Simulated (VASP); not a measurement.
# MgCl₂: screened Coulomb integrals of an active space by constrained RPA

MgCl₂, molecule in box, 3 atoms in the cell. PBE, constrained RPA for the effective Coulomb interaction; PAW potentials Cl_GW, Mg_GW (PBE set).

Room added around the molecule (Å): 8; Target states: HOMO-1 to LUMO+2; Empty bands asked for: 291; Cutoff of the response function (eV): 80.

## Input

INCAR.step1:
```
ALGO = Normal ; EDIFF = 1E-7
ENCUT = 350 ; GGA = PE
ISMEAR = -1 ; LASPH = T
LCHARG = F ; LWAVE = T
NELM = 150 ; PREC = Accurate
SIGMA = 0.02
```

INCAR.step2, as INCAR.step1 but for:
```
- NELM = 150
+ LOPTICS = T
+ NBANDS = 299
+ NELM = 40
+ NELMIN = 12
```

INCAR.step3:
```
SYSTEM = MgCl2
  ENCUT = 350
  PREC = Accurate
  ISMEAR = -1
  SIGMA = 0.02
  LASPH = .TRUE.
  GGA = PE
  ALGO = CRPA
  NBANDS = 300
  ENCUTGW = 80
  PRECFOCK = Fast
  LOCALIZED_BASIS = BLOCH
  LWAVE = .FALSE.
  LCHARG = .FALSE.
  NCRPA_BANDS = 7 8 9 10 11
  NTARGET_STATES = 7 8 9 10 11
```

KPOINTS:
```
k-points
0
Gamma
  1 1 1
```

POSCAR:
```
MgCl2
1.0
    8.9300000000      0.0000000000      0.0000000000
    0.0000000000     12.1300000000      0.0000000000
    0.0000000000      0.0000000000      8.9500000000
Cl Mg
2 1
Direct
    0.5523124300      0.6702061000      0.5528938500
    0.4476875700      0.3297939000      0.4471061500
    0.4997592400      0.5000494700      0.4999441300
```

Commands (each step's output is kept before the next begins):
```
cat potpaw_PBE.64/Cl_GW/POTCAR potpaw_PBE.64/Mg_GW/POTCAR > POTCAR
cp INCAR.step1 INCAR
mpirun -np 4 vasp_std > vasp.out
cp INCAR.step2 INCAR
mpirun -np 4 vasp_std > vasp.out
cp INCAR.step3 INCAR
mpirun -np 4 vasp_std > vasp.out
```

## Result

- Screened Coulomb integral, mean over all pairs of target states (eV): 5.56
- Bare Coulomb integral, mean over all pairs (eV): 6.42

Target levels:

| Band | Energy (eV) | Occupation |
|---|---|---|
| 7 | -7.10 | 1.00 |
| 8 | -7.10 | 1.00 |
| 9 | -2.07 | 0.00 |
| 10 | -0.33 | 0.00 |
| 11 | -0.31 | 0.00 |

Screened density-density integrals (eV):

| Band | 7 | 8 | 9 | 10 | 11 |
|---|---|---|---|---|---|
| 7 | 6.83 | 6.22 | 5.30 | 5.15 | 5.36 |
| 8 | 6.22 | 6.83 | 5.30 | 5.31 | 5.19 |
| 9 | 5.30 | 5.30 | 5.52 | 5.47 | 5.52 |
| 10 | 5.15 | 5.31 | 5.47 | 5.80 | 5.24 |
| 11 | 5.36 | 5.19 | 5.52 | 5.24 | 5.91 |

Screened exchange integrals (eV):

| Band | 7 | 8 | 9 | 10 | 11 |
|---|---|---|---|---|---|
| 7 | 6.83 | 0.30 | 0.08 | 0.04 | 0.24 |
| 8 | 0.30 | 6.83 | 0.08 | 0.23 | 0.04 |
| 9 | 0.08 | 0.08 | 5.52 | 0.81 | 0.81 |
| 10 | 0.04 | 0.23 | 0.81 | 5.80 | 0.29 |
| 11 | 0.24 | 0.04 | 0.81 | 0.29 | 5.91 |

Bare density-density integrals (eV):

| Band | 7 | 8 | 9 | 10 | 11 |
|---|---|---|---|---|---|
| 7 | 8.77 | 8.03 | 5.92 | 5.63 | 5.89 |
| 8 | 8.03 | 8.77 | 5.92 | 5.84 | 5.68 |
| 9 | 5.92 | 5.92 | 6.38 | 6.29 | 6.36 |
| 10 | 5.63 | 5.84 | 6.29 | 6.63 | 6.03 |
| 11 | 5.89 | 5.68 | 6.36 | 6.03 | 6.77 |

Limits: bands 7 and 8 have equal energies, and equal levels are mixed arbitrarily, so single integrals with them aren't fixed; another level lies only 0.11 eV from the targets, so small changes of the settings can swap it in.

VASP 6.6.1 took 74 s on 4 cores (Intel Xeon Platinum 8259CL @ 2.50GHz (Skylake/Cascade Lake)), a shared host.
